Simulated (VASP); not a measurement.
Level of theory: PBE GGA with D3 dispersion (Becke-Johnson damping), VASP's PBE PAW potentials (set 64) (plane waves; VASP).

VASP input:

**KPOINTS**
```
Automatic mesh
0
Gamma
6 6 1
0 0 0
```

File POSCAR:
```
Au slab of C/Au
1
    4.9200000000     0.0000000000     0.0000000000
   -2.4600000000     4.2608450000     0.0000000000
    0.0000000000     0.0000000000    22.0667670000
Au
12
Direct
  0.0000000000   0.0000000000   0.3317456330
  0.3333330000   0.0000000000   0.4446833507
  0.3333330000   0.3333330000   0.5553166493
  1.0000000000   0.0000000000   0.6682543670
  0.3333330000   0.6666670000   0.3317456330
  0.6666670000   0.6666670000   0.4446833507
  0.6666670000   0.0000000000   0.5553166493
  0.3333330000   0.6666670000   0.6682543670
  0.6666670000   0.3333330000   0.3317456330
  0.0000000000   0.3333330000   0.4446833507
  1.0000000000   0.6666670000   0.5553166493
  0.6666670000   0.3333330000   0.6682543670
```

### INCAR
```
! general
SYSTEM   =  Au slab of C/Au
PREC     =  Normal
ENCUT    =  450   ! plane-wave cut-off (eV)
LREAL    =  Auto   ! projection in real space or not
LASPH    =  T   ! aspherical one-centre terms
SYMPREC  =  1E-4

! electronic loop
EDIFF    =  1E-6   ! SCF stop (eV)
NELM     =  100   ! most electronic steps
NELMIN   =  4
ALGO     =  Normal   ! blocked Davidson
LMAXMIX  =  6

! smearing
ISMEAR   =  1
SIGMA    =  0.1   ! width (eV)

! functional
GGA      =  PE   ! PBE
IVDW     =  12   ! D3, Becke-Johnson

! output
LWAVE    =  F
LCHARG   =  F
LORBIT   =  11   ! lm-projected
LVHAR    =  T

! other
LDIPOL   =  T
IDIPOL   =  3
DIPOL    =  0.5 0.5 0.5
```

POTCAR, in this order: Au (PBE.64 set). Program: vasp_std. Read from the step before: WAVECAR.

Q: What will the output report for the number of irreducible k-points (NKPTS), largest plane-wave count, number of space-group operations, FFT grid (NGX, NGY, NGZ)?

A: 
- number of irreducible k-points (NKPTS) = 7
- largest plane-wave count = 10091
- number of space-group operations = 12
- FFT grid (NGX, NGY, NGZ) = 28 × 28 × 120

The cell is a thin slab with vacuum, built from Au (fcc).
